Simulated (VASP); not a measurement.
# Sr2ZnWO6 (Fm-3m) in VASP: single point with r2SCAN

Aim: the single point of Sr2ZnWO6 with r2SCAN.

All numbers are computed with VASP 6.6.1; they aren't measurements. Logs are shortened: lines on timing, memory, paths and dates and some standing lists are left out, and cuts for length are marked.

### 1 The cell of the first run

The structure is cubic, space group Fm-3m (No. 225). The conventional cell has a = 7.945 Å, b = 7.945 Å, c = 7.945 Å, α = 90.00°, β = 90.00°, γ = 90.00°. Within 2.5 Å of W (site symmetry m-3m) lie 6 O at 1.91 Å. Within 3.7 Å of Sr (site symmetry -43m) lie 12 O at 2.81 Å and 4 W at 3.44 Å and 4 Zn at 3.44 Å. O (site symmetry 4mm) has 1 W at 1.91 Å and 1 Zn at 2.06 Å within 2.5 Å. Within 2.7 Å of Zn (site symmetry m-3m) lie 6 O at 2.06 Å.

### 2 Single point, r2SCAN

The input, POSCAR:

```
Sr2ZnWO6
1.0
    0.0000000000      3.9723364338      3.9723364338
    3.9723364338      0.0000000000      3.9723364338
    3.9723364338      3.9723364338      0.0000000000
W Sr O Zn
1 2 6 1
Direct
    0.0000000000      0.0000000000      0.0000000000
    0.2500000000      0.2500000000      0.2500000000
    0.7500000000      0.7500000000      0.7500000000
    0.7594059646      0.2405940354      0.2405940354
    0.2405940354      0.7594059646      0.2405940354
    0.2405940354      0.7594059646      0.7594059646
    0.7594059646      0.2405940354      0.7594059646
    0.2405940354      0.2405940354      0.7594059646
    0.7594059646      0.7594059646      0.2405940354
    0.5000000000      0.5000000000      0.5000000000
```

The input, INCAR.step1:

```
SYSTEM = Sr2ZnWO6
  ALGO = Normal
  EDIFF = 1E-4
  ENCUT = 520
  GGA = PE
  ISMEAR = -1
  LASPH = .True.
  LCHARG = .False.
  LREAL = .False.
  LWAVE = .True.
  NBANDS = 52
  NELM = 100
  PREC = Accurate
  SIGMA = 0.1
```

The input, INCAR.step2:

```
SYSTEM = Sr2ZnWO6
  ALGO = Normal
  EDIFF = 1E-6
  ENCUT = 520
  ISIF = 2
  ISMEAR = -1
  ISTART = 1
  LASPH = .True.
  LCHARG = .False.
  LMIXTAU = .True.
  LREAL = .False.
  LWAVE = .False.
  METAGGA = R2SCAN
  NBANDS = 52
  NELM = 100
  PREC = Accurate
  SIGMA = 0.1
```

The input, KPOINTS:

```
k-points
0
Gamma
  6 6 6
  0 0 0
```

Potentials or basis: VASP PAW PBE potentials, release 64 (W_sv, Sr_sv, O, Zn).

Run with:

```bash
cat potpaw_PBE.64/W_sv/POTCAR potpaw_PBE.64/Sr_sv/POTCAR potpaw_PBE.64/O/POTCAR potpaw_PBE.64/Zn/POTCAR > POTCAR
cp INCAR.step1 INCAR
mpirun -np 1 vasp_std > vasp.out
cp INCAR.step2 INCAR
mpirun -np 1 vasp_std > vasp.out
```

OUTCAR:

```text
SYSTEM = Sr2ZnWO6
   EDIFF = 1E-6
   ENCUT = 520
   ISIF = 2
   ISMEAR = -1
   ISTART = 1
   LASPH = .True.
   LREAL = .False.
   METAGGA = R2SCAN
   NELM = 100
   PREC = Accurate

 ion  position               nearest neighbor table
   1  0.000  0.000  0.000-   4 1.91   5 1.91   6 1.91   7 1.91   8 1.91   9 1.91   3 3.44   3 3.44
                             2 3.44   3 3.44   3 3.44   2 3.44   2 3.44   2 3.44
   2  0.250  0.250  0.250-   4 2.81   7 2.81   9 2.81   5 2.81   6 2.81   9 2.81   6 2.81   7 2.81
                             8 2.81   4 2.81   5 2.81   8 2.81   1 3.44   1 3.44   1 3.44   1 3.44
   3  0.750  0.750  0.750-   6 2.81   7 2.81   9 2.81   4 2.81   5 2.81   9 2.81   4 2.81   7 2.81
                             8 2.81   5 2.81   6 2.81   8 2.81   1 3.44  10 3.44  10 3.44   1 3.44
   4  0.759  0.241  0.241-   1 1.91  10 2.06   3 2.81   2 2.81   3 2.81   2 2.81
   5  0.241  0.759  0.241-   1 1.91  10 2.06   3 2.81   2 2.81   3 2.81   2 2.81
   6  0.241  0.759  0.759-   1 1.91  10 2.06   3 2.81   3 2.81   2 2.81   2 2.81
   7  0.759  0.241  0.759-   1 1.91  10 2.06   3 2.81   3 2.81   2 2.81   2 2.81
   8  0.241  0.241  0.759-   1 1.91  10 2.06   3 2.81   2 2.81   3 2.81   2 2.81
   9  0.759  0.759  0.241-   1 1.91  10 2.06   3 2.81   3 2.81   2 2.81   2 2.81
  10  0.500  0.500  0.500-   4 2.06   5 2.06   6 2.06   7 2.06   8 2.06   9 2.06   2 3.44   2 3.44
                             2 3.44   3 3.44   2 3.44   3 3.44   3 3.44   3 3.44

  LATTYP: Found a face centered cubic cell.
 ALAT       =     7.9446728676

  Lattice vectors:

 A1 = (   0.0000000000,   3.9723364338,   3.9723364338)
 A2 = (   3.9723364338,   0.0000000000,   3.9723364338)
 A3 = (   3.9723364338,   3.9723364338,   0.0000000000)

Analysis of symmetry for initial positions (statically):
=====================================================================
 Subroutine PRICEL returns:
 Original cell was already a primitive cell.

 Routine SETGRP: Setting up the symmetry group for a
 face centered cubic supercell.

 Subroutine GETGRP returns: Found 48 space group operations
 (whereof 48 operations were pure point group operations)
 out of a pool of 48 trial point group operations.

The static configuration has the point symmetry O_h .

Analysis of symmetry for dynamics (positions and initial velocities):
=====================================================================
 Subroutine PRICEL returns:
 Original cell was already a primitive cell.

 Routine SETGRP: Setting up the symmetry group for a
 face centered cubic supercell.

 Subroutine GETGRP returns: Found 48 space group operations
 (whereof 48 operations were pure point group operations)
 out of a pool of 48 trial point group operations.

The dynamic configuration has the point symmetry O_h .

 Subroutine INISYM returns: Found 48 space group operations
 (whereof 48 operations are pure point group operations),
 and found     1 'primitive' translations

----------------------------------------------------------------------------------------

                                     Primitive cell

  volume of cell :     125.3626

  direct lattice vectors                    reciprocal lattice vectors
     0.000000000  3.972336434  3.972336434    -0.125870507  0.125870507  0.125870507
     3.972336434  0.000000000  3.972336434     0.125870507 -0.125870507  0.125870507
     3.972336434  3.972336434  0.000000000     0.125870507  0.125870507 -0.125870507

  length of vectors
     5.617732059  5.617732059  5.617732059     0.218014113  0.218014113  0.218014113

  position of ions in fractional coordinates (direct lattice)
     0.000000000  0.000000000  0.000000000
     0.250000000  0.250000000  0.250000000
     0.750000000  0.750000000  0.750000000
     0.759405965  0.240594035  0.240594035
     0.240594035  0.759405965  0.240594035
     0.240594035  0.759405965  0.759405965
     0.759405965  0.240594035  0.759405965
     0.240594035  0.240594035  0.759405965
     0.759405965  0.759405965  0.240594035
     0.500000000  0.500000000  0.500000000

  ion indices of the primitive-cell ions
   primitive index   ion index
                 1           1
                 2           2
                 3           3
                 4           4
                 5           5
                 6           6
                 7           7
                 8           8
                 9           9
                10          10

----------------------------------------------------------------------------------------

 KPOINTS: k-points

Automatic generation of k-mesh.
 Grid dimensions read from file:
 generate k-points for:    6    6    6

 Generating k-lattice:

  Cartesian coordinates                     Fractional coordinates (reciprocal lattice)
    -0.020978418  0.020978418  0.020978418     0.166666667  0.000000000  0.000000000
     0.020978418 -0.020978418  0.020978418     0.000000000  0.166666667  0.000000000
     0.020978418  0.020978418 -0.020978418     0.000000000  0.000000000  0.166666667

  Length of vectors
     0.036335685  0.036335685  0.036335685

  Shift w.r.t. Gamma in fractional coordinates (k-lattice)
     0.000000000  0.000000000  0.000000000

 Subroutine IBZKPT returns following result:
 ===========================================

 Found     16 irreducible k-points:

 Following reciprocal coordinates:
            Coordinates               Weight
  0.000000  0.000000  0.000000      1.000000
  0.166667  0.000000  0.000000      8.000000
  0.333333  0.000000  0.000000      8.000000
  0.500000  0.000000  0.000000      4.000000
  0.166667  0.166667  0.000000      6.000000
  0.333333  0.166667  0.000000     24.000000
[... 8 lines left out ...]
 -0.333333  0.333333  0.166667     24.000000
 -0.333333  0.500000  0.166667     12.000000
   k-points           NKPTS =     16   k-points in BZ     NKDIM =     16   number of bands    NBANDS=     52
   number of dos      NEDOS =    301   number of ions     NIONS =     10
   total plane-waves  NPLWV =  74088
   dimension x,y,z NGX =    42 NGY =   42 NGZ =   42
   dimension x,y,z NGXF=    84 NGYF=   84 NGZF=   84
   ions per type =               1   2   6   1
   NGX,Y,Z   is equivalent  to a cutoff of  12.43, 12.43, 12.43 a.u.
   NGXF,Y,Z  is equivalent  to a cutoff of  24.86, 24.86, 24.86 a.u.
 SYSTEM =  Sr2ZnWO6
   PREC   = accura    normal or accurate (medium, high low for compatibility)
   ISTART =      1    job   : 0-new  1-cont  2-samecut
   ICHARG =      0    charge: 1-file 2-atom 10-const
   ISPIN  =      1    spin polarized calculation?
   LNONCOLLINEAR =      F non collinear calculations
   LSORBIT =      F    spin-orbit coupling
   LASPH  =      T    aspherical Exc in radial PAW
   ENCUT  =  520.0 eV  38.22 Ry    6.18 a.u.  10.45 10.45 10.45*2*pi/ulx,y,z
   NELM   =    100;   NELMIN=  2; NELMDL=  0     # of ELM steps
   EDIFF  = 0.1E-05   stopping-criterion for ELM
   LREAL  =      F    real-space projection
   EDIFFG = 0.1E-04   stopping-criterion for IOM
   NSW    =      0    number of steps for IOM
   IBRION =     -1    ionic relax: 0-MD 1-quasi-New 2-CG
   NFREE  =      0    steps in history (QN), initial steepest desc. (CG)
   ISIF   =      2    stress and relaxation
   ISYM   =      2    0-nonsym 1-usesym 2-fastsym
   POTIM  = 0.5000    time-step for ionic-motion
   TEBEG  =    0.0;   TEEND  =   0.0 temperature during run
   PSTRESS=    0.0 pullay stress
   NELECT =      82.0000    total number of electrons
   NUPDOWN=      -1.0000    fix difference up-down
   EMIN   =  10.00;   EMAX   =-10.00  energy-range for DOS
   EFERMI =   0.00;   METHOD = LEGACY
   ISMEAR =    -1;   SIGMA  =   0.10  broadening in eV -4-tet -1-fermi 0-gaus
   EFERMI_NEDOS =   21; number of points for ismear=-14 and -15
   IALGO  =     38    algorithm
   IMIX   =      4    mixing-type and parameters
     AMIX     =   0.40;   BMIX     =  1.00
     AMIX_MAG =   1.60;   BMIX_MAG =  1.00
  volume/ion in A,a.u.               =      12.54        84.60
  Fermi-wavevector in a.u.,A,eV,Ry     =   1.421096  2.685482 27.477155  2.019514
  Thomas-Fermi vector in A             =   2.541942
   LORBIT       =      0    0 simple, 1 ext, 2 COOP (PROOUT), +10 PAW based schemes
   METAGGA = R2SCAN    functional components
   LHFCALC =     F    Hartree Fock is set to
   AEXX    =    0.0000 exact exchange contribution
   IVDW    =     0    specifies the selected vdW correction
   LEPSILON=     F    determine dielectric tensor
   LRPA    =     F    only Hartree local field effects (RPA)
 non-spin polarized calculation
  energy-cutoff  :      520.00
  volume of cell :      125.36
 maximum number of plane-waves:      3399
 NGX is ok and might be reduce to    42
   NGX = 21   NGY = 21   NGZ = 21

 number of electron      82.0000022 magnetization

 Free energy of the ion-electron system (eV)
  ---------------------------------------------------
  ext. energy  EPLUGINS =         0.00000000
  ---------------------------------------------------
  free energy    TOTEN  =      -153.22947790 eV

  energy without entropy =     -153.22947780  energy(sigma->0) =     -153.22947785

 E-fermi :   4.6218     XC(G=0): -11.7913

 val. band max:        2.9631621881   @ k =   0.5000   0.0000   0.0000
 cond. band min:       6.2562418204   @ k =   0.5000   0.5000   0.0000
 fundamental gap:      3.2930796323
 Fermi energy:         4.6217542257

 k-point     1 :       0.0000    0.0000    0.0000
  band No.  band energies     occupation
      1     -73.5830      2.00000
      2     -37.1402      2.00000
      3     -37.1402      2.00000
      4     -37.1402      2.00000
      5     -31.3359      2.00000
      6     -31.2889      2.00000
[... 44 lines left out ...]
     51      11.6072      0.00000
     52      11.6072      0.00000
[... 823 lines left out ...]
     51      11.9756      0.00000
     52      12.1690      0.00000

------------------------ aborting loop because EDIFF is reached ----------------------------------------

  FORCE on cell =-STRESS in cart. coord.  units (eV):
  Direction    XX          YY          ZZ          XY          YZ          ZX
  --------------------------------------------------------------------------------------
  -------------------------------------------------------------------------------------
  Total        1.2748823      1.2748823      1.2748823     -0.0000000      0.0000000      0.0000000
  in kB       16.2934333     16.2934333     16.2934333     -0.0000000      0.0000000      0.0000000
  external PRESSURE =      16.2934333 kB  Pullay stress =       0.0000000 kB

 VOLUME and BASIS-vectors are now :
 -----------------------------------------------------------------------------
  energy-cutoff  :      520.00
  volume of cell :      125.36
      direct lattice vectors                 reciprocal lattice vectors
     0.000000000  3.972336434  3.972336434    -0.125870507  0.125870507  0.125870507
     3.972336434  0.000000000  3.972336434     0.125870507 -0.125870507  0.125870507
     3.972336434  3.972336434  0.000000000     0.125870507  0.125870507 -0.125870507

 POSITION                                       TOTAL-FORCE (eV/Angst)
 -----------------------------------------------------------------------------------
      0.00000      0.00000      0.00000        -0.000000      0.000000     -0.000000
      1.98617      1.98617      1.98617         0.000000      0.000000     -0.000000
      5.95850      5.95850      5.95850         0.000000      0.000000     -0.000000
      1.91144      3.97234      3.97234         0.211048      0.000000     -0.000000
      3.97234      1.91144      3.97234        -0.000000      0.211048     -0.000000
      6.03323      3.97234      3.97234        -0.211048      0.000000     -0.000000
      3.97234      6.03323      3.97234        -0.000000     -0.211048     -0.000000
      3.97234      3.97234      1.91144        -0.000000      0.000000      0.211048
      3.97234      3.97234      6.03323        -0.000000      0.000000     -0.211048
      3.97234      3.97234      3.97234        -0.000000      0.000000     -0.000000
 -----------------------------------------------------------------------------------
    total drift:                               -0.000000     -0.000000      0.000000

  FREE ENERGIE OF THE ION-ELECTRON SYSTEM (eV)
  ---------------------------------------------------
  free  energy   TOTEN  =      -153.2294778972 eV

  energy  without entropy=     -153.2294777990  energy(sigma->0) =     -153.22947785
```

Wall time 11 min (1 thread of Oxide Virtual Turin-like, shared host); peak memory 0.32 GiB.

Results:

| Quantity | Value |
| --- | --- |
| Free energy | -153.2295 eV |
| Pressure | 1.6 GPa |
| Largest force | 0.211 eV/Å |
| Band gap on the k mesh | 3.29 eV, indirect (least direct gap 3.58 eV) |

Forces on the atoms (eV/Å):
```
W    0.000  0.000  0.000
Sr   0.000  0.000  0.000
Sr   0.000  0.000  0.000
O    0.211  0.000  0.000
O    0.000  0.211  0.000
O   -0.211  0.000  0.000
O    0.000 -0.211  0.000
O    0.000  0.000  0.211
O    0.000  0.000 -0.211
Zn   0.000  0.000  0.000
```

Caveat: the PAW data sets were made with another functional, which shifts forces and pressure a little; spin-orbit coupling is left out, which moves the levels of the heavy elements. A k mesh can miss the band edges.
